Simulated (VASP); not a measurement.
Method: r2SCAN meta-GGA, VASP's PBE PAW potentials (set 64) (plane waves; VASP).

The input files of a VASP run:

File KPOINTS:
```
Automatic mesh
0
Gamma
5 5 5
0 0 0
```

### POSCAR
```
TlGaSe2
1
   -4.0602395196     4.0602395196     3.2256536350
    4.0602395196    -4.0602395196     3.2256536350
    4.0602395196     4.0602395196    -3.2256536350
Tl Ga Se
2 2 4
Direct
  0.7500000000   0.7500000000   0.0000000000
  0.2500000000   0.2500000000   0.0000000000
  0.7500000000   0.2500000000   0.5000000000
  0.2500000000   0.7500000000   0.5000000000
  0.3407663062   0.1592336938   0.5000000000
  0.6592336938   0.8407663062   0.5000000000
  0.1592336938   0.6592336938   0.8184673875
  0.8407663062   0.3407663062   0.1815326125
```

**KPOINTS_OPT**
```
k-points along high-symmetry lines
7
Line-mode
Reciprocal
  0.000000   0.000000   0.000000 ! GAMMA
  0.000000   0.000000   0.500000 ! X

  0.000000   0.000000   0.500000 ! X
 -0.500000   0.500000   0.500000 ! M

 -0.500000   0.500000   0.500000 ! M
  0.000000   0.000000   0.000000 ! GAMMA

  0.000000   0.000000   0.000000 ! GAMMA
  0.407602   0.407602  -0.407602 ! Z

 -0.407602   0.592398   0.407602 ! Z_0
 -0.500000   0.500000   0.500000 ! M

  0.000000   0.000000   0.500000 ! X
  0.250000   0.250000   0.250000 ! P

  0.250000   0.250000   0.250000 ! P
  0.000000   0.500000   0.000000 ! N

  0.000000   0.500000   0.000000 ! N
  0.000000   0.000000   0.000000 ! GAMMA
```

### INCAR
```
ALGO  =  Normal
EDIFF  =  1E-7
ENCUT  =  400
ISIF  =  2
ISMEAR  =  -5
LASPH  =  .TRUE.
LCHARG  =  .FALSE.
LEFG  =  .TRUE.
LMAXMIX  =  4
LMIXTAU  =  .TRUE.
LORBIT  =  11
LREAL  =  .FALSE.
LWAVE  =  .FALSE.
METAGGA  =  R2SCAN
NEDOS  =  601
NELM  =  100
PREC  =  Accurate
SYSTEM  =  TlGaSe2
```

POTCAR, in this order: Tl_d Ga_d Se (PBE.64 set). Program: vasp_std.

What VASP printed:

File OSZICAR:
```
       N       E                     dE             d eps       ncg     rms          rms(c)
DAV:   1     0.454868534967E+03    0.45487E+03   -0.31268E+04  1732   0.171E+03
DAV:   2    -0.116526005868E+03   -0.57139E+03   -0.55563E+03  1829   0.493E+02
DAV:   3    -0.201802719460E+03   -0.85277E+02   -0.82947E+02  1846   0.144E+02
DAV:   4    -0.206518089953E+03   -0.47154E+01   -0.46865E+01  2032   0.360E+01
DAV:   5    -0.206613570758E+03   -0.95481E-01   -0.95317E-01  1908   0.504E+00    0.741E+00
DAV:   6    -0.196555304863E+03    0.10058E+02   -0.50091E+00  2088   0.259E+01    0.600E+00
DAV:   7    -0.190875262646E+03    0.56800E+01   -0.19049E+00  1725   0.691E+00    0.320E+00
DAV:   8    -0.191922223676E+03   -0.10470E+01   -0.20215E+00  1822   0.643E+00    0.101E+00
DAV:   9    -0.191751851033E+03    0.17037E+00   -0.34018E-01  1714   0.377E+00    0.754E-01
DAV:  10    -0.191575328272E+03    0.17652E+00   -0.11004E-01  1795   0.187E+00    0.407E-01
DAV:  11    -0.191911598025E+03   -0.33627E+00   -0.20734E-01  1694   0.249E+00    0.314E-01
DAV:  12    -0.191897476342E+03    0.14122E-01   -0.35469E-02  1863   0.101E+00    0.264E-01
DAV:  13    -0.191881655078E+03    0.15821E-01   -0.34968E-03  1937   0.327E-01    0.350E-01
DAV:  14    -0.191898971922E+03   -0.17317E-01   -0.25109E-03  1691   0.274E-01    0.203E-01
DAV:  15    -0.191916042256E+03   -0.17070E-01   -0.13949E-02  1727   0.705E-01    0.526E-02
DAV:  16    -0.191916174646E+03   -0.13239E-03   -0.15950E-03  1975   0.169E-01    0.488E-02
DAV:  17    -0.191916176966E+03   -0.23196E-05   -0.36663E-05  1919   0.311E-02    0.492E-02
DAV:  18    -0.191916279532E+03   -0.10257E-03   -0.10603E-04  1806   0.543E-02    0.234E-02
DAV:  19    -0.191916211596E+03    0.67936E-04   -0.10633E-04  1865   0.735E-02    0.345E-02
DAV:  20    -0.191916268038E+03   -0.56442E-04   -0.24200E-05  1713   0.271E-02    0.265E-02
DAV:  21    -0.191916266880E+03    0.11589E-05   -0.64487E-06  1793   0.152E-02    0.148E-02
DAV:  22    -0.191916274607E+03   -0.77274E-05   -0.14675E-06  1729   0.809E-03    0.960E-03
DAV:  23    -0.191916282875E+03   -0.82676E-05   -0.67428E-06  1675   0.157E-02    0.468E-03
DAV:  24    -0.191916283102E+03   -0.22704E-06   -0.26064E-07  1534   0.314E-03    0.404E-03
DAV:  25    -0.191916283150E+03   -0.48820E-07   -0.33500E-07  1405   0.262E-03
   1 F= -.19191628E+03 E0= -.19191628E+03  d E =0.000000E+00
       N       E                     dE             ncg
       N       E                     dE             ncg
       N       E                     dE             ncg
       N       E                     dE             ncg
```

File OUTCAR:
```
------------------------ aborting loop because EDIFF is reached ----------------------------------------
  FORCE on cell =-STRESS in cart. coord.  units (eV):
  Direction    XX          YY          ZZ          XY          YZ          ZX
  --------------------------------------------------------------------------------------
  Total        0.0516936      0.0516936      0.0807370      0.0000000     -0.0000000      0.0000000
  in kB        0.3893733      0.3893733      0.6081381      0.0000000     -0.0000000      0.0000000
  external PRESSURE =       0.4622949 kB  Pullay stress =       0.0000000 kB
  volume of cell :      212.71
      direct lattice vectors                 reciprocal lattice vectors
    -4.060239520  4.060239520  3.225653635     0.000000000  0.123145444  0.155007343
     4.060239520 -4.060239520  3.225653635     0.123145444  0.000000000  0.155007343
     4.060239520  4.060239520 -3.225653635     0.123145444  0.123145444  0.000000000
 POSITION                                       TOTAL-FORCE (eV/Angst)
 -----------------------------------------------------------------------------------
      0.00000      0.00000      4.83848        -0.000000     -0.000000      0.000000
      0.00000      0.00000      1.61283        -0.000000     -0.000000      0.000000
      0.00000      4.06024      1.61283         0.000000     -0.000000      0.000000
      4.06024      0.00000      1.61283        -0.000000     -0.000000      0.000000
      1.29305      2.76719      0.00000         0.009139     -0.009139      0.000000
      2.76719      1.29305      3.22565        -0.009139      0.009139      0.000000
      5.35329      1.29305      0.00000         0.009139      0.009139     -0.000000
     -1.29305      2.76719      3.22565        -0.009139     -0.009139      0.000000
 -----------------------------------------------------------------------------------
    total drift:                               -0.000000      0.000000     -0.000000
  FREE ENERGIE OF THE ION-ELECTRON SYSTEM (eV)
  ---------------------------------------------------
  free  energy   TOTEN  =      -191.9162831504 eV

  energy  without entropy=     -191.9162831504  energy(sigma->0) =     -191.91628315

 total charge

# of ion       s       p       d       tot
------------------------------------------
    1        1.296   0.174   9.657  11.127
    2        1.296   0.174   9.657  11.127
    3        0.815   0.711  10.036  11.561
    4        0.815   0.711  10.036  11.561
    5        1.460   2.406   0.024   3.890
    6        1.460   2.406   0.024   3.890
    7        1.460   2.406   0.024   3.890
    8        1.460   2.406   0.024   3.890
--------------------------------------------------
tot         10.060  11.394  39.483  60.937

 Electric field gradients after diagonalization (V/A^2)
 (convention: |V_zz| > |V_xx| > |V_yy|)
----------------------------------------------------------------------
 ion       V_xx      V_yy      V_zz     asymmetry (V_yy - V_xx)/ V_zz
----------------------------------------------------------------------
   1      11.146    11.144   -22.290       0.000
   2      11.146    11.144   -22.290       0.000
   3      10.389    10.388   -20.777       0.000
   4      10.389    10.388   -20.777       0.000
   5     152.416    12.918  -165.334       0.844
   6     152.416    12.918  -165.334       0.844
   7     152.416    12.918  -165.334       0.844
   8     152.416    12.918  -165.334       0.844
```
(Selected blocks of OUTCAR.)

**OUTCAR**
```
 val. band max:        3.0936162964   @ k =  -0.4000  -0.4000   0.4000

 cond. band min:       4.1285580908   @ k =  -0.4000   0.4000   0.4000


 Fermi energy:         3.1330400494

 k-point     1 :       0.0000    0.0000    0.0000
  band No.  band energies     occupation
      1     -12.1208      2.00000
      2     -12.1208      2.00000
      3     -12.0218      2.00000
      4     -11.9967      2.00000
      5     -11.8983      2.00000
      6     -11.8859      2.00000
      7     -11.8859      2.00000
      8     -11.8573      2.00000
      9     -11.8444      2.00000
     10     -11.7878      2.00000
     11     -10.6771      2.00000
     12      -9.4442      2.00000
     13      -9.0572      2.00000
     14      -9.0572      2.00000
     15      -8.5153      2.00000
     16      -8.0446      2.00000
     17      -8.0446      2.00000
     18      -7.9620      2.00000
     19      -7.9194      2.00000
     20      -7.9057      2.00000
     21      -7.8809      2.00000
     22      -7.8313      2.00000
     23      -7.8313      2.00000
     24      -7.6843      2.00000
     25      -3.3956      2.00000
     26      -2.8940      2.00000
     27      -1.2296      2.00000
     28      -1.1068      2.00000
     29      -0.3547      2.00000
     30      -0.3547      2.00000
     31      -0.3054      2.00000
     32      -0.0387      2.00000
     33      -0.0387      2.00000
     34       0.6862      2.00000
     35       2.0473      2.00000
     36       2.1133      2.00000
     37       2.2171      2.00000
     38       2.2172      2.00000
     39       6.0883      0.00000
     40       6.3128      0.00000
     41       6.9285      0.00000
     42       6.9285      0.00000
     43       7.0321      0.00000
     44       8.5860      0.00000
     45       8.5860      0.00000

 k-point     2 :       0.2000    0.0000    0.0000
  band No.  band energies     occupation
      1     -12.1146      2.00000
      2     -12.1143      2.00000
      3     -12.0138      2.00000
...
```

Unless said otherwise, spin-orbit coupling is left out, though it shifts the bands of the heavy elements here.

The structure comes from a computed database's TlGaSe2 entry (I4/mcm); how it stands against other phases isn't given here. It was relaxed first.

The band edges printed above are those of the 5×5×5 mesh, which misses M. With the high-symmetry path included, the gap is smaller: 0.84 eV, direct at M.
